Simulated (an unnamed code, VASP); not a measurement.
# Cross-check of InTe (In2Te2 bilayer, AB) between VASP and the unnamed code

One calculation is typed for both programs; each brings its own data sets. How far apart do they land? The structure shown is the start of the unnamed-code relaxation below; VASP solves that cell, so the two are compared at the walk's first step.

Program: the unnamed code. Level of theory: plane waves, with VASP 6.6.1 beside it; LDA. Results are calculated unless marked as measured.

**1. Set-up**

The cell holds 8 atoms: 4 Te and 4 In. Its edges and angles: a = 4.415 Å, b = 4.415 Å, c = 58.799 Å, α = 90.0°, β = 90.0°, γ = 120.0°. Vacuum lies along c.

**2. The unnamed code: relaxation, LDA**

The unnamed code runs on its default PAW (the set named soft_2) files.

The two programs are compared at the cell with which this relaxation starts, whose forces are those of its first step.

File input.yaml:

```yaml
crystal:
  lattice:
    - [4.4148, 0.0, 0.0]
    - [-2.2074, 3.8233289526, 0.0]
    - [0.0, 0.0, 58.7986670043]
  atoms:
    - { symbol: Te, position: [0.3333333333, 0.6666666667, 0.3818113768] }
    - { symbol: In, position: [0.0, 0.0, 0.4027245507] }
    - { symbol: In, position: [0.0, 0.0, 0.4510249654] }
    - { symbol: Te, position: [0.3333333333, 0.6666666667, 0.4719381393] }
    - { symbol: Te, position: [0.6666666667, 0.3333333333, 0.5280618607] }
    - { symbol: In, position: [0.3333333333, 0.6666666667, 0.5489750346] }
    - { symbol: In, position: [0.3333333333, 0.6666666667, 0.5972754493] }
    - { symbol: Te, position: [0.6666666667, 0.3333333333, 0.6181886232] }
  periodic: [true, true, false]
kpoints:
  mp_grid: { grid: [12, 12, 1] }
hamiltonian:
  xc: lda
scf:
  occupations: { method: fermi_dirac, width: 0.05 }
  convergence: { dr2_threshold: 1.0e-09 }
relax:
  f_tol: 0.004
  max_steps: 90
  cell: {}
output:
  write_potential: true
  write_density: true
  volumetric_format: npy
```

Run with:

```bash
$ dft run input.yaml --threads 4 --pin off --max-ram 12288MiB --backend cpu --events-out ev --progress --plain --runs-dir out
```

Numbers of over 12 decimals in the logs are rounded to 6 here.

Log:

```text
Warning: relax.cell: scf.convergence.dr2_threshold = 1e-9 eV is looser than the 1.40069194528e-10 eV advised for a relaxation that steers and ends on the stress (1e-10 eV for each atom of the cell: 8, times the square of relax.cell.stress_2d_tol = 0.05 N/m over 23.9 Å (the atoms' height at the walk's start and 5 Å past either face), 2.092e-2 GPa, over a crystal's default 0.05). What an SCF threshold leaves in a stress goes as its square root, and in the free energy as the threshold itself, and one threshold admits the most on a small cell: [figures from the program's tests cut] Set scf.convergence.dr2_threshold to 1.40069194528e-10 eV or tighter. [rest of the remark cut]
Engine: dft, x86_64-unknown-linux-gnu
Pseudopotentials: kind: paw
Pseudopotential: Te, paw, valence charge 16, recommended cutoff 420 eV (normal), Te.paw
Pseudopotential: In, paw, valence charge 13, recommended cutoff 420 eV (normal), In.paw
Functional definition: SPW92
  exchange = slater_x
  correlation = pw_c
Crystal: 8 atoms, lattice volume = 992.476 Å³
Basis set: ecut = 420 eV, 19583 PW (Γ)
Bands: 70, of which v1, the nominal top of the filled ones, is band 58 counted from 1 (57 counted from 0)
Symmetry: 6 space group operations
Space group: P3m1 (ITA 156), of the structure as read, at distance tolerance 1.0e-4 Å
k-points: 19 of 144 (time reversal used)
Non-local potential: Te, projectors of the file, l = 0: 2, l = 1: 2, l = 2: 2, l = 3: 2
Non-local potential: In, projectors of the file, l = 0: 2, l = 1: 2, l = 2: 2, l = 3: 2
PAW form: soft (Blöchl's): semilocal exchange-correlation on the pseudo side does not see the compensation charge
PAW frozen core: Te, regenerated for the run's functional, and the local potential with it (the file was generated under x = pbe(κ = 0.804, μ = 0.219515), c = pbe(β = 0.066725))
PAW frozen core: In, regenerated for the run's functional, and the local potential with it (the file was generated under x = pbe(κ = 0.804, μ = 0.219515), c = pbe(β = 0.066725))
PAW one-centre angular grid: Te, 590 points (default); XC on 64 Gauss nodes
PAW one-centre angular grid: In, 590 points (default); XC on 64 Gauss nodes
Initial density: superposition of atomic densities (neutral atoms: chi_scale 0, normalization atom), corrected by the library's trained network
Initial wavefunctions: pseudopotential atomic-orbital guess
Functional: x = slater, c = lda
SCF iter   1: F=—  HF=-49139.307837 eV  |F-HF|=—  |Δ(HF+E_count)|=         —  Δρ=3.27e-3  dr2=1.14e-1  ethr=1.77e-3  ⟨swp⟩=12.8  Hψ=7561  notcnv=0  defer=28
preconditioner: auto → LDOS  [insulator: Δε(μ)=0.276 eV  Ē_g=13.057 eV  σ=0.050 eV  W_gap=0.81  n_scr=148 (ndim 8)  ℏωp=10.3 eV  f_vac=0.699  D(μ)=0.09/eV (n_scr^D=2)  ε∞_Penn≈1.6  β→1.0]
SCF iter   2: F=—  HF=-49139.370321 eV  |F-HF|=—  |Δ(HF+E_count)|=   6.25e-2  Δρ=2.70e-3  dr2=5.50e-1  ethr=9.81e-5  ⟨swp⟩=4.2  Hψ=3635  notcnv=0  defer=78
SCF iter   3: F=—  HF=-49139.298336 eV  |F-HF|=—  |Δ(HF+E_count)|=   7.20e-2  Δρ=1.15e-3  dr2=1.48e-1  ethr=9.81e-5  ⟨swp⟩=5.1  Hψ=3089  notcnv=0  defer=78
SCF iter   4: F=—  HF=-49139.279615 eV  |F-HF|=—  |Δ(HF+E_count)|=   1.87e-2  Δρ=3.25e-4  dr2=7.81e-3  ethr=9.81e-5  ⟨swp⟩=2.8  Hψ=1914  notcnv=0  defer=74
SCF iter   5: F=—  HF=-49139.278980 eV  |F-HF|=—  |Δ(HF+E_count)|=   6.34e-4  Δρ=1.86e-4  dr2=1.88e-3  ethr=6.74e-6  ⟨swp⟩=3.1  Hψ=2318  notcnv=0  defer=74
SCF iter   6: F=—  HF=-49139.278731 eV  |F-HF|=—  |Δ(HF+E_count)|=   2.49e-4  Δρ=8.04e-5  dr2=1.40e-4  ethr=1.62e-6  ⟨swp⟩=2.2  Hψ=1705  notcnv=0  defer=74
SCF iter   7: F=—  HF=-49139.278712 eV  |F-HF|=—  |Δ(HF+E_count)|=   1.85e-5  Δρ=8.85e-6  dr2=2.44e-6  ethr=1.21e-7  ⟨swp⟩=3.3  Hψ=2968  notcnv=0  defer=74
SCF iter   8: F=—  HF=-49139.278771 eV  |F-HF|=—  |Δ(HF+E_count)|=   5.87e-5  Δρ=6.83e-6  dr2=1.79e-6  ethr=2.10e-9  ⟨swp⟩=3.2  Hψ=2480  notcnv=0  defer=74
SCF iter   9: F=—  HF=-49139.278771 eV  |F-HF|=—  |Δ(HF+E_count)|=   2.64e-7  Δρ=3.69e-6  dr2=1.95e-7  ethr=1.54e-9  ⟨swp⟩=2.6  Hψ=1752  notcnv=0  defer=74
SCF iter  10: F=—  HF=-49139.278771 eV  |F-HF|=—  |Δ(HF+E_count)|=   5.41e-8  Δρ=8.21e-7  dr2=1.02e-8  ethr=1.68e-10  ⟨swp⟩=2.7  Hψ=2550  notcnv=0  defer=74
SCF iter  11: F=—  HF=-49139.278771 eV  |F-HF|=—  |Δ(HF+E_count)|=   2.07e-9  Δρ=4.17e-7  dr2=2.22e-9  ethr=8.80e-12  ⟨swp⟩=3.8  Hψ=3280  notcnv=0  defer=74
[...]
SCF 7 converged in 8 iterations: F = -49139.521411 eV  dr2 = 7.08e-11
relax step   7: F+E_penalty+E_count = -49139.52141135 eV  Δ(F+E_penalty+E_count) = +3.292e-3 eV  max|allowed force component| = 1.074e-3 eV/Å  Δτ_max = 0.0000 Å  P = -0.013 N/m  Ω = 919.581 Å³  fix = [c, alpha, beta]  reactions: c -0.000 N/m  stress off target by 1.30e-2 N/m on what of the cell is left free  SCF on the basis re-selected at this cell (its energy is not comparable with the rows above)  (8 SCF iters)
basis re-selected at this cell: Δ(F+E_penalty+E_count) = +3.292e-3 eV, ΔP = -0.013 N/m vs the last step (what re-selecting the basis moved, of the pressure what is left beyond the Pulay correction that the steps carried, after the strain that the cell walked since its last selection, with what the two solves' SCF thresholds leave and, on support functions, any second-order correction that the steps lacked; it is no m [...]
WARN: The output density's exchange-correlation potential varies sharply where the density is thin. Do not read a vacuum level from v_tot or v_xc, or from such a field of the output density. On a cell that repeats whose density bears no net charge and no dipole along the vacuum's axis use v_es (v_loc + v_h of the components); under efield.dipole_correction with no amplitude use v_es + v_field, which holds any externa [...]
SCF converged after 8 iterations
Free energy (F): -49139.521411 eV
Harris-Foulkes:  -49139.521411 eV  (|F-HF|=4.22e-10)
Internal energy: -49139.521404 eV  (E = F + TS)
E sigma→0 (E₀):  -49139.521408 eV
Entropy (-TS):   -0.000007 eV (-0.001 meV/atom)
Fermi energy:    -4.654682 eV
--- Per-component energies (eV) ---
  E_band       = -2797.813094
  E_kinetic    = 1703.060077
  E_local      = -720037.393808  (includes V_loc(G=0)·N_el)
  E_nonlocal   = 261.609596
  E_hartree    = 359421.120635
  E_xc         = -1349.245010
  E_vxc        = -823.407067  (∫ρ·V_xc dr)
  E_paw        = -34101.889417  (= ΣΔE_a)
  E_vpaw       = -2743.923977  (= ΣTr[D̂ρ^β])
  E_aug_tail   = -0.000699  (compensation charges beyond the density's cutoff)
  E_ewald      = 344959.364432
  E_core_change = 3.852790  (= ΣΔE_core)
  E_smearing   = -0.000007  (= −TS)
  E_closure    = -0.000000  (closes the sum)
  Σ components = -49139.521411   (vs F -49139.521411, Δ=0.00e0)
--- Forces (eV/Å), atoms counted from 1 ---
  atom   1  Te     0.00000000     0.00000000    -0.00007540
  atom   2  In     0.00000000    -0.00000000    -0.00024295
  atom   3  In     0.00000000    -0.00000000    -0.00051716
  atom   4  Te     0.00000000     0.00000000    -0.00106916
  atom   5  Te     0.00000000     0.00000000     0.00096650
  atom   6  In     0.00000000    -0.00000000     0.00045557
  atom   7  In     0.00000000    -0.00000000     0.00046215
  atom   8  Te     0.00000000     0.00000000     0.00005680
  max |Σ_I F_I| component: 3.64e-5 eV/Å
--- 2D stress c σ (N/m, compression-positive) ---
       -0.012998       0.000000      -0.000000
        0.000000      -0.012998      -0.000000
       -0.000000      -0.000000      -0.000000
  P = ½ c Tr σ = -0.0130 N/m
--- Band table (eV; the first three rows and the last of 19) ---
  k-point 0: bands = [... 54 lower, -5.8386, -5.7317, -5.7317, -5.2478, -4.1894, -3.5222, -3.1801, -3.1118, ... 8 higher]
  k-point 1: bands = [... 54 lower, -5.9375, -5.8259, -5.8129, -5.1523, -3.7124, -3.2594, -2.8353, -2.7800, ... 8 higher]
  k-point 2: bands = [... 54 lower, -6.1828, -6.0261, -5.8221, -5.2524, -3.2536, -3.1134, -2.9013, -2.7249, ... 8 higher]
  k-point 18: bands = [... 54 lower, -7.0712, -7.0280, -6.8220, -6.6270, -3.6527, -3.3712, -3.1190, -3.0010, ... 8 higher]
  the weakly bound empty levels are not read free of the cell's end (no_gap_told)
--- Relaxed structure (6 steps of the walk, 6 accepted, 1 SCFs on fresh bases) ---
  F+E_penalty+E_count = -49139.52141135 eV   max|allowed force component| = 1.074e-3 eV/Å   (the final SCF, on the basis selected at the relaxed cell)
  cell:  # Å, volume = 919.5813 Å³
    - [4.249580, 0, 0]
    - [-2.124790, 3.680244, 0]
    - [0, 0, 58.7986670043]
  atoms:
    - { symbol: Te, position: [0.333333, 0.666667, 0.380689] }
    - { symbol: In, position: [-1.5956896164660678e-17, -2.240198322990643e-17, 0.404003] }
    - { symbol: In, position: [-1.9531174202874136e-17, -2.3423205526538843e-17, 0.450509] }
    - { symbol: Te, position: [0.333333, 0.666667, 0.473917] }
    - { symbol: Te, position: [0.666667, 0.333333, 0.526021] }
    - { symbol: In, position: [0.333333, 0.666667, 0.549508] }
    - { symbol: In, position: [0.333333, 0.666667, 0.596019] }
    - { symbol: Te, position: [0.666667, 0.333333, 0.619333] }
```

The job ended after 3.3 min (4 threads of Intel Xeon Platinum 8375C at 2.90GHz (Ice Lake), shared host; peak memory 2.3 GiB).

**3. VASP: single point, LDA, start cell**

The same cell, functional (in two slightly different forms), mesh and smearing now go to VASP, with its own data sets.

Lines of VASP's logs that name or quote its potential files are left out.

File INCAR:

```
SYSTEM = InTe
PREC = Accurate
ENCUT = 400
EDIFF = 1E-06
NELM = 120
ISMEAR = -1
SIGMA = 0.05
LREAL = .FALSE.
ALGO = Normal
GGA = CA
NBANDS = 47
LORBIT = 11
LWAVE = .FALSE.
LCHARG = .FALSE.
ISIF = 2
LDIPOL = .TRUE.
IDIPOL = 3
DIPOL = 0.5 0.5 0.5
LVHAR = .TRUE.
LASPH = .TRUE.
GGA_COMPAT = .FALSE.
EFERMI = MIDGAP
NELMDL = -8
KPAR = 2
```

File POSCAR:

```
InTe
1.0
    4.4148000000      0.0000000000      0.0000000000
   -2.2074000000      3.8233290000      0.0000000000
    0.0000000000      0.0000000000     58.7986670000
Te In
4 4
Direct
    0.3333333333      0.6666666667      0.3818113768
    0.3333333333      0.6666666667      0.4719381308
    0.6666666667      0.3333333333      0.5280618692
    0.6666666667      0.3333333333      0.6181886232
    0.0000000000      0.0000000000      0.4027245550
    0.0000000000      0.0000000000      0.4510249697
    0.3333333333      0.6666666667      0.5489750303
    0.3333333333      0.6666666667      0.5972754450
```

File KPOINTS:

```
Automatic mesh
0
Gamma
12 12 1
0 0 0
```

PAW data sets: Te and In_d (LDA family, release 64).

Run with:

```bash
$ mpirun -np 2 vasp_std
```

Log:

```text
[banner, memory and clock lines left out]
running    2 mpi-ranks, on    1 nodes
 distrk:  each k-point on    1 cores,    2 groups
 distr:  one band on    1 cores,    1 groups

 POSCAR found type information on POSCAR TeIn
 POSCAR found :  2 types and       8 ions
 LDA part: xc-table for (Slater(with rela. corr.)+CA(PZ))
 , standard interpolation
|                                                                             |
|           W    W    AA    RRRRR   N    N  II  N    N   GGGG   !!!           |
|           W    W   A  A   R    R  NN   N  II  NN   N  G    G  !!!           |
|           W    W  A    A  R    R  N N  N  II  N N  N  G       !!!           |
|           W WW W  AAAAAA  RRRRR   N  N N  II  N  N N  G  GGG   !            |
|           WW  WW  A    A  R   R   N   NN  II  N   NN  G    G                |
|           W    W  A    A  R    R  N    N  II  N    N   GGGG   !!!           |
|                                                                             |
|     One of the lattice vectors is very long (>50 A), but AMIN is rather     |
|     large. This can spoil convergence since charge sloshing might occur     |
|     along the long lattice vector. If problems with convergence are         |
|     observed, try to decrease AMIN to a smaller value (e.g. 0.01).          |
|     Note: This warning only applies if the self-consistency cycle is        |
|     used.                                                                   |
|                                                                             |

 POSCAR, INCAR and KPOINTS ok, starting setup
 FFT: planning ... GRIDC
 FFT: planning ... GRID_SOFT
 FFT: planning ... GRID
 WAVECAR not read
 entering main loop
       N       E                     dE             d eps       ncg     rms          rms(c)
DAV:   1     0.543035929229E+03    0.54304E+03   -0.25715E+04  2282   0.101E+03
DAV:   2     0.245656297771E+02   -0.51847E+03   -0.50984E+03  2163   0.286E+02
DAV:   3    -0.278543996683E+02   -0.52420E+02   -0.52010E+02  2151   0.121E+02
DAV:   4    -0.303739490376E+02   -0.25195E+01   -0.25153E+01  2314   0.300E+01
DAV:   5    -0.304634821043E+02   -0.89533E-01   -0.89525E-01  2759   0.466E+00
DAV:   6    -0.304651688690E+02   -0.16868E-02   -0.16867E-02  2802   0.667E-01
DAV:   7    -0.304652148450E+02   -0.45976E-04   -0.45976E-04  2799   0.107E-01
DAV:   8    -0.304652167287E+02   -0.18837E-05   -0.18835E-05  2736   0.208E-02    0.109E+01
DAV:   9    -0.300219474046E+02    0.44327E+00   -0.64396E-01  2326   0.825E+00    0.687E+00
DAV:  10    -0.299348955812E+02    0.87052E-01   -0.62425E-01  2543   0.436E+00    0.121E+00
DAV:  11    -0.299228317752E+02    0.12064E-01   -0.70471E-02  2372   0.256E+00    0.905E-01
DAV:  12    -0.299223997315E+02    0.43204E-03   -0.69154E-03  2265   0.512E-01    0.546E-01
DAV:  13    -0.299222685417E+02    0.13119E-03   -0.16912E-03  2660   0.360E-01    0.140E-01
DAV:  14    -0.299223786045E+02   -0.11006E-03   -0.27558E-04  2425   0.155E-01    0.458E-02
[...]
DAV:  20    -0.299226082564E+02   -0.17035E-04   -0.47718E-07  1330   0.400E-03    0.242E-03
DAV:  21    -0.299226344875E+02   -0.26231E-04   -0.19824E-06  1496   0.330E-03    0.150E-03
DAV:  22    -0.299226433581E+02   -0.88706E-05   -0.49803E-07  1409   0.314E-03    0.520E-04
DAV:  23    -0.299226479769E+02   -0.46188E-05   -0.89514E-08  1296   0.204E-03    0.692E-04
DAV:  24    -0.299226511877E+02   -0.32107E-05   -0.38490E-08  1264   0.118E-03    0.804E-04
DAV:  25    -0.299226538325E+02   -0.26449E-05   -0.33871E-08  1289   0.120E-03    0.428E-04
DAV:  26    -0.299226554460E+02   -0.16135E-05   -0.20017E-08  1222   0.937E-04    0.278E-04
DAV:  27    -0.299226559311E+02   -0.48513E-06   -0.23150E-09  1180   0.558E-04
   1 F= -.29922656E+02 E0= -.29922133E+02  d E =-.104547E-02
```

(Part 1 of 2 ends here.)

[Lines on the potential files, build, host, timing and source positions are cut from VASP's logs without a mark.]

[Logs are printed without paths, hosts, clocks, repeated set-up lines and the standing remarks that a program may print on its own settings, such as how far it seeks lower states.]

[Hosts, paths, dates, database ids (printed as entryN), source tags and the programs' standing remarks are cut or masked in the printed files.]

[VASP runs that did not converge can be left out without a line of their own.]
